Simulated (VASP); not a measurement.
# Li16F15 (a cell with a defect) in VASP: single point with LDA

Aim: the single point of Li16F15 (a cell with a defect) with LDA.

Everything below comes from runs of VASP 6.6.1. Logs are shortened: lines on timing, memory, paths and dates and some standing lists are left out, and cuts for length are marked.

### 1 The structure

The cell holds a defect, 31 atoms: a = 6.977 Å, b = 6.977 Å, c = 6.977 Å, α = 109.47°, β = 109.47°, γ = 109.47°.

The cell was built by a generator and needn't be a form met in nature.

### 2 Single point, LDA, collinear spin, twin_end start

INCAR

```
SYSTEM = Li16F15
ALGO = Normal ; EDIFF = 1E-7
ENCUT = 520 ; GGA = CA
ISIF = 2 ; ISMEAR = -1
ISPIN = 2 ; LASPH = .True.
LCHARG = .False. ; LORBIT = 11
LREAL = Auto ; LWAVE = .False.
MAGMOM = 0.01 0.05 0.01 0.05 0.05 0.05 0.01 0.01 0.01 0.01 0.01 0.01 0.05 0.01 0.01 0.05 0.02 0.01 0.02 0.02 0.02 0.02 0.02 0.01 0.02 0.01 0.02 0.02 0.02 0.02 0.02 ; NBANDS = 102
NELECT = 154.0 ; NELM = 150
NUPDOWN = 2.0 ; PREC = Accurate
SIGMA = 0.01
```

KPOINTS

```
k-points
0
Gamma
  2 2 2
  0 0 0
```

POSCAR

```
Li16F15
1.0
   -4.0280000000      4.0280000000      4.0280000000
    4.0280000000     -4.0280000000      4.0280000000
    4.0280000000      4.0280000000     -4.0280000000
Li F
16 15
Direct
    0.0000000000      0.0000000000      0.0000000000
    0.2560059802      0.2560059802      0.5000000000
    0.5000000000      0.5000000000      0.0000000000
    0.7439940198      0.7439940198      0.5000000000
    0.2560059802      0.5000000000      0.2560059802
    0.5000000000      0.7439940198      0.7439940198
    0.7500000000      0.0000000000      0.2500000000
    0.0000000000      0.2500000000      0.7500000000
    0.5000000000      0.0000000000      0.5000000000
    0.7500000000      0.2500000000      0.0000000000
    0.0000000000      0.5000000000      0.5000000000
    0.2500000000      0.7500000000      0.0000000000
    0.7439940198      0.5000000000      0.7439940198
    0.0000000000      0.7500000000      0.2500000000
    0.2500000000      0.0000000000      0.7500000000
    0.5000000000      0.2560059802      0.2560059802
    0.7569330235      0.7569330235      0.0138660470
    0.0000000000      0.0000000000      0.5000000000
    0.2430669765      0.2430669765     -0.0138660470
    0.7569330235      0.0138660470      0.7569330235
   -0.0138660470      0.2430669765      0.2430669765
    0.2430669765      0.5000000000      0.7569330235
    0.5000000000      0.7569330235      0.2430669765
    0.0000000000      0.5000000000      0.0000000000
    0.2430669765      0.7569330235      0.5000000000
    0.5000000000      0.0000000000      0.0000000000
    0.7569330235      0.2430669765      0.5000000000
    0.2430669765     -0.0138660470      0.2430669765
    0.5000000000      0.2430669765      0.7569330235
    0.7569330235      0.5000000000      0.2430669765
    0.0138660470      0.7569330235      0.7569330235
```

Potentials or basis: VASP PAW LDA potentials, release 64 (Li_sv, F).

On the command line:

```sh
$ cat potpaw_LDA.64/Li_sv/POTCAR potpaw_LDA.64/F/POTCAR > POTCAR
$ mpirun -np 1 vasp_std > vasp.out
```

OUTCAR:

```text
SYSTEM = Li16F15
   EDIFF = 1E-7
   ENCUT = 520
   GGA = CA
   ISIF = 2
   ISMEAR = -1
   ISPIN = 2
   LASPH = .True.
   LORBIT = 11
   LREAL = Auto
   NELECT = 154.0
   NELM = 150
   NUPDOWN = 2.0
   PREC = Accurate

 ion  position               nearest neighbor table
   1  0.000  0.000  0.000-  17 2.02  19 2.02  20 2.02  21 2.02  28 2.02  31 2.02
   2  0.256  0.256  0.500-  18 2.06  22 2.07  29 2.07  28 2.07  21 2.07
   3  0.500  0.500  0.000-  17 2.02  19 2.02  22 2.02  23 2.02  29 2.02  30 2.02
   4  0.744  0.744  0.500-  18 2.06  23 2.07  30 2.07  20 2.07  31 2.07
   5  0.256  0.500  0.256-  24 2.06  23 2.07  25 2.07  21 2.07  19 2.07
   6  0.500  0.744  0.744-  26 2.06  25 2.07  22 2.07  20 2.07  17 2.07
   7  0.750  0.000  0.250-  17 1.96  21 1.96  23 1.96  27 1.96  26 2.01  18 2.01
   8  0.000  0.250  0.750-  19 1.96  20 1.96  22 1.96  27 1.96  24 2.01  18 2.01
   9  0.500  0.000  0.500-  20 2.02  28 2.02  25 2.02  27 2.02  23 2.02  29 2.02
  10  0.750  0.250  0.000-  20 1.96  21 1.96  29 1.96  30 1.96  24 2.01  26 2.01
  11  0.000  0.500  0.500-  21 2.02  31 2.02  25 2.02  27 2.02  30 2.02  22 2.02
  12  0.250  0.750  0.000-  28 1.96  31 1.96  22 1.96  23 1.96  24 2.01  26 2.01
  13  0.744  0.500  0.744-  24 2.06  27 2.07  29 2.07  17 2.07  31 2.07
  14  0.000  0.750  0.250-  17 1.96  28 1.96  25 1.96  30 1.96  24 2.01  18 2.01
  15  0.250  0.000  0.750-  19 1.96  31 1.96  29 1.96  25 1.96  18 2.01  26 2.01
  16  0.500  0.256  0.256-  26 2.06  27 2.07  30 2.07  28 2.07  19 2.07
  17  0.757  0.757  0.014-   7 1.96  14 1.96   3 2.02   1 2.02  13 2.07   6 2.07
  18  0.000  0.000  0.500-   7 2.01   8 2.01  14 2.01  15 2.01   2 2.06   4 2.06
  19  0.243  0.243  0.986-   8 1.96  15 1.96   3 2.02   1 2.02   5 2.07  16 2.07
  20  0.757  0.014  0.757-   8 1.96  10 1.96   9 2.02   1 2.02   6 2.07   4 2.07
  21  0.986  0.243  0.243-   7 1.96  10 1.96  11 2.02   1 2.02   5 2.07   2 2.07
  22  0.243  0.500  0.757-   8 1.96  12 1.96  11 2.02   3 2.02   6 2.07   2 2.07
  23  0.500  0.757  0.243-   7 1.96  12 1.96   9 2.02   3 2.02   5 2.07   4 2.07
  24  0.000  0.500  0.000-   8 2.01  10 2.01  12 2.01  14 2.01  13 2.06   5 2.06
  25  0.243  0.757  0.500-  14 1.96  15 1.96   9 2.02  11 2.02   5 2.07   6 2.07
  26  0.500  0.000  0.000-   7 2.01  10 2.01  12 2.01  15 2.01   6 2.06  16 2.06
  27  0.757  0.243  0.500-   7 1.96   8 1.96   9 2.02  11 2.02  13 2.07  16 2.07
  28  0.243  0.986  0.243-  12 1.96  14 1.96   9 2.02   1 2.02   2 2.07  16 2.07
  29  0.500  0.243  0.757-  10 1.96  15 1.96   3 2.02   9 2.02  13 2.07   2 2.07
  30  0.757  0.500  0.243-  10 1.96  14 1.96  11 2.02   3 2.02   4 2.07  16 2.07
  31  0.014  0.757  0.757-  12 1.96  15 1.96  11 2.02   1 2.02  13 2.07   4 2.07

  LATTYP: Found a body centered cubic cell.
 ALAT       =     8.0560000000

  Lattice vectors:

 A1 = (  -4.0280000000,   4.0280000000,   4.0280000000)
 A2 = (   4.0280000000,  -4.0280000000,   4.0280000000)
 A3 = (   4.0280000000,   4.0280000000,  -4.0280000000)

Analysis of symmetry for initial positions (statically):
=====================================================================
 Subroutine PRICEL returns:
 Original cell was already a primitive cell.

 Routine SETGRP: Setting up the symmetry group for a
 body centered cubic supercell.

 Subroutine GETGRP returns: Found 48 space group operations
 (whereof 12 operations were pure point group operations)
 out of a pool of 48 trial point group operations.

The static configuration has the point symmetry D_3d.
 The point group associated with its full space group is O_h .

Analysis of symmetry for dynamics (positions and initial velocities):
=====================================================================
 Subroutine PRICEL returns:
 Original cell was already a primitive cell.

 Routine SETGRP: Setting up the symmetry group for a
 body centered cubic supercell.

 Subroutine GETGRP returns: Found 48 space group operations
 (whereof 12 operations were pure point group operations)
 out of a pool of 48 trial point group operations.

The dynamic configuration has the point symmetry D_3d.
 The point group associated with its full space group is O_h .

Analysis of structural, dynamic, and magnetic symmetry:
=====================================================================
 Subroutine PRICEL returns:
 Original cell was already a primitive cell.

 Routine SETGRP: Setting up the symmetry group for a
 body centered cubic supercell.

 Subroutine GETGRP returns: Found 48 space group operations
 (whereof 12 operations were pure point group operations)
 out of a pool of 48 trial point group operations.

The overall configuration has the point symmetry D_3d.
 The point group associated with its full space group is O_h .

 Subroutine INISYM returns: Found 48 space group operations
 (whereof 12 operations are pure point group operations),
 and found     1 'primitive' translations
[... 127 lines left out ...]
   LSORBIT =      F    spin-orbit coupling
   LASPH  =      T    aspherical Exc in radial PAW
   ENCUT  =  520.0 eV  38.22 Ry    6.18 a.u.  12.97 12.97 12.97*2*pi/ulx,y,z
   NELM   =    150;   NELMIN=  2; NELMDL= -5     # of ELM steps
   EDIFF  = 0.1E-06   stopping-criterion for ELM
   LREAL  =      T    real-space projection
   EDIFFG = 0.1E-05   stopping-criterion for IOM
   NSW    =      0    number of steps for IOM
   IBRION =     -1    ionic relax: 0-MD 1-quasi-New 2-CG
   NFREE  =      0    steps in history (QN), initial steepest desc. (CG)
   ISIF   =      2    stress and relaxation
   ISYM   =      2    0-nonsym 1-usesym 2-fastsym
   POTIM  = 0.5000    time-step for ionic-motion
   TEBEG  =    0.0;   TEEND  =   0.0 temperature during run
   PSTRESS=    0.0 pullay stress
   NELECT =     154.0000    total number of electrons
   NUPDOWN=       2.0000    fix difference up-down
   EMIN   =  10.00;   EMAX   =-10.00  energy-range for DOS
   EFERMI =   0.00;   METHOD = LEGACY
   ISMEAR =    -1;   SIGMA  =   0.01  broadening in eV -4-tet -1-fermi 0-gaus
   EFERMI_NEDOS =   21; number of points for ismear=-14 and -15
   IALGO  =     38    algorithm
   IMIX   =      4    mixing-type and parameters
     AMIX     =   0.40;   BMIX     =  1.00
     AMIX_MAG =   1.60;   BMIX_MAG =  1.00
  volume/ion in A,a.u.               =       8.43        56.91
  Fermi-wavevector in a.u.,A,eV,Ry     =   1.372373  2.593410 25.625330  1.883409
  Thomas-Fermi vector in A             =   2.497986
   LORBIT       =     11    0 simple, 1 ext, 2 COOP (PROOUT), +10 PAW based schemes
   GGA     = CA    functional components
   LHFCALC =     F    Hartree Fock is set to
   AEXX    =    0.0000 exact exchange contribution
   IVDW    =     0    specifies the selected vdW correction
   LEPSILON=     F    determine dielectric tensor
   LRPA    =     F    only Hartree local field effects (RPA)
 spin polarized calculation
  energy-cutoff  :      520.00
  volume of cell :      261.41
 maximum number of plane-waves:      7030
 NGX is ok and might be reduce to    54
   NGX = 25   NGY = 25   NGZ = 25

 number of electron     154.0000034 magnetization       2.0000545

 Free energy of the ion-electron system (eV)
  ---------------------------------------------------
  ext. energy  EPLUGINS =         0.00000000
  ---------------------------------------------------
  free energy    TOTEN  =      -149.75216554 eV

  energy without entropy =     -149.74870802  energy(sigma->0) =     -149.75043678

 E-fermi :  -1.1606     XC(G=0): -10.5513

 val. band max:        7.8748741304   @ k =   0.0000   0.0000   0.0000
 cond. band min:       5.1932775731   @ k =   0.0000   0.0000   0.0000
 fundamental gap:     -2.6815965573
 Fermi energy:         7.9224611660

 spin component 1

 k-point     1 :       0.0000    0.0000    0.0000
  band No.  band energies     occupation
      1     -41.4343      1.00000
      2     -41.4064      1.00000
      3     -41.4064      1.00000
      4     -41.4064      1.00000
      5     -41.3959      1.00000
      6     -41.3959      1.00000
[... 265 lines left out ...]
     88      11.2309      0.00000
     89      11.2309      0.00000
 Fermi energy:        -1.1605884602

 spin component 2

 k-point     1 :       0.0000    0.0000    0.0000
  band No.  band energies     occupation
      1     -41.3497      1.00000
      2     -41.3213      1.00000
      3     -41.3213      1.00000
      4     -41.3213      1.00000
      5     -41.3115      1.00000
      6     -41.3115      1.00000
[... 265 lines left out ...]
     88      11.6812      0.00000
     89      11.6812      0.00000
 [bands above 89 left out]

------------------------ aborting loop because EDIFF is reached ----------------------------------------

  FORCE on cell =-STRESS in cart. coord.  units (eV):
  Direction    XX          YY          ZZ          XY          YZ          ZX
  --------------------------------------------------------------------------------------
  -------------------------------------------------------------------------------------
  Total        4.1265670      4.1265670      4.1265670     -0.0000000      0.0000000      0.0000000
  in kB       25.2912975     25.2912975     25.2912975     -0.0000000      0.0000000      0.0000000
  external PRESSURE =      25.2912975 kB  Pullay stress =       0.0000000 kB

 VOLUME and BASIS-vectors are now :
 -----------------------------------------------------------------------------
  energy-cutoff  :      520.00
  volume of cell :      261.41
      direct lattice vectors                 reciprocal lattice vectors
    -4.028000000  4.028000000  4.028000000     0.000000000  0.124131082  0.124131082
     4.028000000 -4.028000000  4.028000000     0.124131082  0.000000000  0.124131082
     4.028000000  4.028000000 -4.028000000     0.124131082  0.124131082  0.000000000

 POSITION                                       TOTAL-FORCE (eV/Angst)
 -----------------------------------------------------------------------------------
      0.00000      0.00000      0.00000        -0.000000     -0.000000      0.000000
      2.01400      2.01400      0.04838        -0.000000     -0.000000     -0.560997
      0.00000      0.00000      4.02800        -0.000000     -0.000000      0.000000
      2.01400      2.01400      3.97962        -0.000000     -0.000000      0.560997
      2.01400      0.04838      2.01400        -0.000000     -0.560997      0.000000
      3.97962      2.01400      2.01400         0.560997     -0.000000      0.000000
[... 23 lines left out ...]
     -0.05585      2.01400      4.08385         0.225305     -0.000000     -0.225305
      6.04200      0.05585      0.05585        -0.000000     -0.225305     -0.225305
 -----------------------------------------------------------------------------------
    total drift:                                0.000000     -0.000000      0.000000

  FREE ENERGIE OF THE ION-ELECTRON SYSTEM (eV)
  ---------------------------------------------------
  free  energy   TOTEN  =      -149.7521655381 eV

  energy  without entropy=     -149.7487080152  energy(sigma->0) =     -149.75043678

 total charge

# of ion       s       p       d       tot
------------------------------------------
    1        2.022   0.070   0.000   2.091
    2        2.022   0.071   0.000   2.093
    3        2.022   0.070   0.000   2.091
    4        2.022   0.071   0.000   2.093
    5        2.022   0.071   0.000   2.093
    6        2.022   0.071   0.000   2.093
[... 23 lines left out ...]
   30        1.727   4.378   0.000   6.105
   31        1.727   4.378   0.000   6.105
--------------------------------------------------
tot         58.266  66.839   0.000 125.104

 magnetization (x)

# of ion       s       p       d       tot
------------------------------------------
    1        0.006   0.003   0.000   0.008
    2        0.015   0.023   0.000   0.038
    3        0.006   0.003   0.000   0.008
    4        0.015   0.023   0.000   0.038
    5        0.015   0.023   0.000   0.038
    6        0.015   0.023   0.000   0.038
[... 23 lines left out ...]
   30        0.008   0.006   0.000   0.014
   31        0.008   0.006   0.000   0.014
--------------------------------------------------
tot          0.250   0.235   0.000   0.486
```

Run time: 3.7 min. Hardware: 1 thread of Intel Xeon Platinum 8488C (Sapphire Rapids), shared host; peak memory 0.36 GiB.

What came out:

| Property | Result |
| --- | --- |
| Free energy | -149.7522 eV |
| Largest force | 0.561 eV/Å |
| Net moment | 2.00 μB per cell |
| Site moments | Li +0.01, +0.04; F +0.01 μB |
| Valence electrons inside the program's atomic spheres | Li 2.09, 2.10; F 6.11, 6.10 |

Forces in eV/Å, atoms in the order of the input:
```
Li   0.000  0.000  0.000
Li   0.000  0.000 -0.561
Li   0.000  0.000  0.000
Li   0.000  0.000  0.561
Li   0.000 -0.561  0.000
Li   0.561  0.000  0.000
Li   0.000  0.000  0.000
Li   0.000  0.000  0.000
Li   0.000  0.000  0.000
Li   0.000  0.000  0.000
Li   0.000  0.000  0.000
Li   0.000  0.000  0.000
Li   0.000  0.561  0.000
Li   0.000  0.000  0.000
Li   0.000  0.000  0.000
Li  -0.561  0.000  0.000
F   -0.225 -0.225  0.000
F    0.000  0.000  0.000
F    0.225  0.225  0.000
F   -0.225  0.000 -0.225
F    0.000  0.225  0.225
F   -0.225  0.000  0.225
F    0.000  0.225 -0.225
F    0.000  0.000  0.000
F   -0.225  0.225  0.000
F    0.000  0.000  0.000
F    0.225 -0.225  0.000
F    0.225  0.000  0.225
F    0.000 -0.225  0.225
F    0.225  0.000 -0.225
F    0.000 -0.225 -0.225
```

Caveat: the k mesh is coarse (spacing up to 0.55 Å⁻¹), so the values aren't converged; the cell carries a net charge on a neutralising background, which shifts energy and pressure; the cell is charged against a uniform background, so pressure and absolute levels hang on convention; the cutoff is under 1.25 times the usual one of these potentials, so pressure, stress and relaxed cells hold a basis-set (Pulay) error; the moment is held away from its start; the total moment is fixed, so each spin has its own Fermi level.
